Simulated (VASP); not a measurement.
Output of a VASP run:

### OSZICAR
```
       N       E                     dE             d eps       ncg     rms          rms(c)
DAV:   1     0.346114929607E+03    0.34611E+03   -0.26559E+04   660   0.154E+03
DAV:   2    -0.403304847204E+02   -0.38645E+03   -0.37487E+03   708   0.345E+02
DAV:   3    -0.667478285192E+02   -0.26417E+02   -0.25992E+02   750   0.922E+01
DAV:   4    -0.671531517531E+02   -0.40532E+00   -0.40445E+00   694   0.118E+01
DAV:   5    -0.671563919344E+02   -0.32402E-02   -0.32386E-02   805   0.105E+00    0.319E+01
DAV:   6    -0.208409604738E+02    0.46315E+02   -0.12982E+02   745   0.102E+02    0.205E+01
DAV:   7    -0.159594142009E+02    0.48815E+01   -0.86311E+00   676   0.252E+01    0.145E+01
DAV:   8    -0.163366269095E+02   -0.37721E+00   -0.63908E+00   662   0.202E+01    0.397E+00
DAV:   9    -0.151991628200E+02    0.11375E+01   -0.99284E-01   660   0.961E+00    0.211E+00
DAV:  10    -0.147471100380E+02    0.45205E+00   -0.65041E-01   662   0.744E+00    0.105E+00
DAV:  11    -0.151562923872E+02   -0.40918E+00   -0.42037E-01   660   0.660E+00    0.362E-01
DAV:  12    -0.151683277061E+02   -0.12035E-01   -0.11949E-02   702   0.816E-01    0.126E-01
DAV:  13    -0.151687832258E+02   -0.45552E-03   -0.30123E-04   717   0.154E-01    0.759E-02
DAV:  14    -0.151683204719E+02    0.46275E-03   -0.60949E-04   786   0.240E-01    0.394E-02
DAV:  15    -0.151687940915E+02   -0.47362E-03   -0.31362E-04   667   0.192E-01    0.346E-02
DAV:  16    -0.151688121570E+02   -0.18065E-04   -0.90514E-05   712   0.716E-02    0.108E-02
DAV:  17    -0.151688279384E+02   -0.15781E-04   -0.44753E-06   685   0.182E-02    0.100E-02
DAV:  18    -0.151688349754E+02   -0.70370E-05   -0.26760E-06   670   0.164E-02    0.575E-03
DAV:  19    -0.151688406079E+02   -0.56325E-05   -0.51876E-06   666   0.203E-02    0.124E-03
DAV:  20    -0.151688406872E+02   -0.79346E-07   -0.14309E-07   448   0.375E-03
   1 F= -.15168841E+02 E0= -.15168567E+02  d E =-.548053E-03
```

**OUTCAR**
```
------------------------ aborting loop because EDIFF is reached ----------------------------------------
  FORCE on cell =-STRESS in cart. coord.  units (eV):
  Direction    XX          YY          ZZ          XY          YZ          ZX
  --------------------------------------------------------------------------------------
  Total        0.0327394      0.0327394      0.0327394     -0.0000000      0.0000000     -0.0000000
  in kB        0.4973408      0.4973408      0.4973408     -0.0000000      0.0000000     -0.0000000
  external PRESSURE =       0.4973408 kB  Pullay stress =       0.0000000 kB
  volume of cell :      105.47
      direct lattice vectors                 reciprocal lattice vectors
     4.724716195  0.000000000  0.000000000     0.211652924  0.000000000  0.000000000
     0.000000000  4.724716195  0.000000000     0.000000000  0.211652924  0.000000000
     0.000000000  0.000000000  4.724716195     0.000000000  0.000000000  0.211652924
 POSITION                                       TOTAL-FORCE (eV/Angst)
 -----------------------------------------------------------------------------------
      3.54354      1.18118      3.54354         0.000000      0.000000     -0.000000
      1.18118      3.54354      3.54354         0.000000     -0.000000     -0.000000
      3.54354      3.54354      1.18118        -0.000000     -0.000000      0.000000
      1.18118      1.18118      1.18118        -0.000000      0.000000     -0.000000
      0.00000      0.00000      0.00000        -0.000000      0.000000      0.000000
      2.36236      2.36236      2.36236        -0.000000     -0.000000      0.000000
 -----------------------------------------------------------------------------------
    total drift:                                0.000000      0.000000      0.000000
  FREE ENERGIE OF THE ION-ELECTRON SYSTEM (eV)
  ---------------------------------------------------
  free  energy   TOTEN  =       -15.1688406872 eV

  energy  without entropy=      -15.1682926339  energy(sigma->0) =      -15.16856666
```
(Selected blocks of OUTCAR.)

POSCAR:
```
Ag2O
1
    4.7247161949     0.0000000000     0.0000000000
    0.0000000000     4.7247161949     0.0000000000
    0.0000000000     0.0000000000     4.7247161949
Ag O
4 2
Direct
  0.7500000000   0.2500000000   0.7500000000
  0.2500000000   0.7500000000   0.7500000000
  0.7500000000   0.7500000000   0.2500000000
  0.2500000000   0.2500000000   0.2500000000
  0.0000000000   0.0000000000   0.0000000000
  0.5000000000   0.5000000000   0.5000000000
```

### Question
Write an INCAR and KPOINTS that could have produced this output.

### Answer
This is not unique; one that fits is the input of the run itself, MS2 meta-GGA, plane waves, VASP's PBE PAW potentials (set 64).

**INCAR**
```
ISMEAR=0   # Gaussian
ISIF=2
LMIXTAU=.TRUE.
METAGGA=MS2
LASPH=.TRUE.   # aspherical one-centre terms
SYSTEM=Ag2O
LMAXMIX=4
EDIFF=1E-7   # SCF stop (eV)
LWAVE=.FALSE.
ALGO=Normal   # blocked Davidson
LREAL=.FALSE.   # projection in real space or not
NELM=100   # most electronic steps
ENCUT=520
PREC=Accurate
LCHARG=.FALSE.
SIGMA=0.05   # width (eV)
```

**KPOINTS**
```
Automatic mesh
0
Gamma
5 5 5
0 0 0
```

POTCAR, in this order: Ag O (PBE.64 set). Program: vasp_std.

The compound is Ag2O in the cuprite structure. It was relaxed first.
